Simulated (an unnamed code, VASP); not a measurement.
# Pt8F (F/Pt(100)): VASP beside the unnamed code, part 2 of 2

Wanted: the spread between two codes on one cell, functional and k mesh. Of the first pair: The structure shown is the start of the unnamed-code relaxation below; VASP solves that cell, so the two are compared at the walk's first step.

VASP 6.6.1 and the unnamed code.

So far: The structure; the unnamed code: relaxation, PBE; VASP: single point, PBE, start cell, pair 1.

## 4. Side by side

Known differences besides the potentials themselves: the data sets hold 302 valence electrons in the unnamed code (on its default PAW (the set named soft_2) files) and 174 in VASP; the cutoff is 420 eV in the unnamed code and 520 eV in VASP. Total energies have different zeros and are not compared.

Forces on 7 of the 18 atoms, those with the largest forces and the largest differences (eV/Å; atoms numbered as in POSCAR):

```tsv
atom	unnamed code x, y, z	VASP x, y, z
Pt3	0.000, 0.000, -1.357	0.000, 0.000, -1.359
Pt4	0.000, 0.000, -1.954	0.000, 0.000, -2.003
Pt8	0.000, 0.000, -1.954	0.000, 0.000, -2.003
Pt12	0.000, 0.000, -1.954	0.000, 0.000, -2.003
Pt16	0.000, 0.000, -1.954	0.000, 0.000, -2.003
F17	0.000, 0.000, 6.114	0.000, 0.000, 6.175
F18	0.000, 0.000, 6.114	0.000, 0.000, 6.175
```

The forces differ by 18 meV/Å r.m.s., which is 1.4 % of the r.m.s. force of 1.341 eV/Å (both taken over all components). Where the cell holds vacuum, a pressure given here is an average over it and none of the material.

## 5. The unnamed code: relaxation, PBE

This run makes the geometry at which the two programs are then compared.

The structure compared here is the end of the unnamed-code relaxation.

This is the run of step 2 again, met here at its other cell.

## 6. VASP: single point, PBE, relaxed atoms in a fixed cell, pair 2

The same cell, functional, mesh and smearing now go to VASP, with its own data sets.

INCAR reads:

```
SYSTEM = Pt8F
PREC = Accurate
ENCUT = 520
EDIFF = 1E-06
NELM = 120
ISMEAR = -1
SIGMA = 0.1
LREAL = .FALSE.
ALGO = Normal
GGA = PE
NBANDS = 107
LASPH = .TRUE.
LORBIT = 11
LWAVE = .FALSE.
LCHARG = .FALSE.
ISIF = 2
LDIPOL = .TRUE.
IDIPOL = 3
DIPOL = 0.5 0.5 0.508
LVHAR = .TRUE.
GGA_COMPAT = .FALSE.
NELMDL = -8
KPAR = 4
```

POSCAR reads:

```
Pt8F
1.0
    5.5437171646      0.0000000000      0.0000000000
    0.0000000000      5.5437171646      0.0000000000
    0.0000000000      0.0000000000     24.5384938827
Pt F
16 2
Direct
    0.2500000000      0.2500000000      0.3667706764
    0.0000000000      0.0000000000      0.4466451793
    0.2500000000      0.2500000000      0.5297386318
    0.0000000000      0.0000000000      0.6082196839
    0.2500000000      0.7500000000      0.3667706764
    0.0000000000      0.5000000000      0.4466451793
    0.2500000000      0.7500000000      0.5264383314
    0.0000000000      0.5000000000      0.6082196839
    0.7500000000      0.2500000000      0.3667706764
    0.5000000000      0.0000000000      0.4466451793
    0.7500000000      0.2500000000      0.5264383314
    0.5000000000      0.0000000000      0.6082196839
    0.7500000000      0.7500000000      0.3667706764
    0.5000000000      0.5000000000      0.4466451793
    0.7500000000      0.7500000000      0.5297386318
    0.5000000000      0.5000000000      0.6082196839
    0.2500000000      0.2500000000      0.6710044625
    0.7500000000      0.7500000000      0.6710044625
```

KPOINTS reads:

```
Automatic mesh
0
Gamma
6 6 1
0 0 0
```

Potentials, in the order of the species: Pt and F (PBE family, release 64).

Launch:

```bash
$ mpirun -np 4 vasp_std
```

Numbers of over 12 decimals in the logs are rounded to 6 here.

Output:

```text
[banner, memory and clock lines left out]
running    4 mpi-ranks, on    1 nodes
[...]
[... a notice as in an earlier step ...]

 LDA part: xc-table for (Slater+PW92), standard interpolation
 POSCAR, INCAR and KPOINTS ok, starting setup
[...]
entering main loop
       N       E                     dE             d eps       ncg     rms          rms(c)
DAV:   1     0.126709026235E+04    0.12671E+04   -0.77017E+04  2140   0.139E+03
DAV:   2    -0.557723285310E+00   -0.12676E+04   -0.11706E+04  2552   0.291E+02
DAV:   3    -0.103366319471E+03   -0.10281E+03   -0.94198E+02  2536   0.783E+01
DAV:   4    -0.106892244433E+03   -0.35259E+01   -0.34482E+01  2592   0.144E+01
[...]
DAV:  32    -0.976728945610E+02   -0.46927E-05   -0.70277E-07  1365   0.349E-03    0.779E-03
DAV:  33    -0.976729016295E+02   -0.70685E-05   -0.49349E-07  1356   0.272E-03    0.923E-03
DAV:  34    -0.976729022941E+02   -0.66462E-06   -0.66048E-07  1373   0.434E-03
   1 F= -.97672902E+02 E0= -.97162923E+02  d E =-.101996E+01
```

OUTCAR, selected parts (step 6):

```text
  Total       -3.6122369     -3.6122369     -0.0016261     -0.0000000      0.0000000      0.0000000
  in kB       -7.6742648     -7.6742648     -0.0034547     -0.0000000      0.0000000      0.0000000
  external PRESSURE =      -5.1173281 kB  Pullay stress =       0.0000000 kB

 POSITION                                       TOTAL-FORCE (eV/Angst)
 -----------------------------------------------------------------------------------
      1.38593      1.38593      9.00000         0.000000     -0.000000     -0.138429
      0.00000      0.00000     10.96000         0.000000      0.000000      0.098675
      1.38593      1.38593     12.99899        -0.000000      0.000000     -0.002363
      0.00000      0.00000     14.92479         0.000000     -0.000000     -0.015033
      1.38593      4.15779      9.00000         0.000000      0.000000     -0.019044
      0.00000      2.77186     10.96000        -0.000000     -0.000000      0.098675
      1.38593      4.15779     12.91800         0.000000      0.000000     -0.000316
      0.00000      2.77186     14.92479         0.000000     -0.000000     -0.015033
      4.15779      1.38593      9.00000        -0.000000     -0.000000     -0.019044
      2.77186      0.00000     10.96000         0.000000      0.000000      0.098675
      4.15779      1.38593     12.91800         0.000000      0.000000     -0.000316
      2.77186      0.00000     14.92479         0.000000      0.000000     -0.015033
      4.15779      4.15779      9.00000        -0.000000      0.000000     -0.138429
      2.77186      2.77186     10.96000         0.000000      0.000000      0.098675
[...]
-----------------------------------------------------------------------------------
    total drift:                                0.000000     -0.000000      0.000881

  FREE ENERGIE OF THE ION-ELECTRON SYSTEM (eV)
  ---------------------------------------------------
  free  energy   TOTEN  =       -97.6729022941 eV

  energy  without entropy=      -96.6529436824  energy(sigma->0) =      -97.16292299

[... 2 parts as in an earlier step ...]

[... 1 further part left out ...]
[key lines of the parts left out:]
E-fermi :  -0.6048
```

## 7. Comparison

What differs besides the data sets and the points named for the pairs above, as far as they apply: the data sets hold 302 valence electrons in the unnamed code (on its default PAW (the set named soft_2) files) and 174 in VASP. Total energies have different zeros and are not compared.

Both answers:

```tsv
quantity	unnamed code	VASP	difference
work function, lower of the two faces (eV)	5.66	5.66	0.00
work function, higher of the two faces (eV)	7.09	7.11	-0.02
```

Forces on 7 of the 18 atoms, those with the largest forces and the largest differences (eV/Å; atoms numbered as in POSCAR):

```tsv
atom	unnamed code x, y, z	VASP x, y, z
Pt1	0.000, 0.000, -0.156	0.000, 0.000, -0.138
Pt2	0.000, 0.000, 0.096	0.000, 0.000, 0.099
Pt5	0.000, 0.000, -0.036	0.000, 0.000, -0.019
Pt6	0.000, 0.000, 0.096	0.000, 0.000, 0.099
Pt10	0.000, 0.000, 0.096	0.000, 0.000, 0.099
Pt13	0.000, 0.000, -0.156	0.000, 0.000, -0.138
Pt14	0.000, 0.000, 0.096	0.000, 0.000, 0.099
```

The forces differ by 6.4 meV/Å r.m.s., which is 16.7 % of the r.m.s. force of 0.038 eV/Å (both taken over all components). Where the cell holds vacuum, a pressure given here is an average over it and none of the material.

## 8. What came out

| Property | Result |
| --- | --- |
| r.m.s. force difference (single point, PBE, start cell, pair 1) | 1.4 % of the r.m.s. force |
| r.m.s. force difference (single point, PBE, relaxed atoms in a fixed cell, pair 2) | 6.4 meV/Å |

In words: The r.m.s. force difference is 6.4 meV/Å (single point, PBE, relaxed atoms in a fixed cell, pair 2), within the 12 meV/Å picked in this series as the mark of a large difference. The data sets hold unlike numbers of valence electrons (302 in the unnamed code and 174 in VASP), so part of the differences may come from the potentials. How closely two codes agree says nothing of how well the functional describes the real material.

[Lines on the potential files, build, host, timing and source positions are cut from VASP's logs without a mark.]

[Logs are printed without paths, hosts, clocks, repeated set-up lines and the standing remarks that a program may print on its own settings, such as how far it seeks lower states.]

[Hosts, paths, dates, database ids (printed as entryN), source tags and the programs' standing remarks are cut or masked in the printed files.]

[VASP runs that did not converge can be left out without a line of their own.]
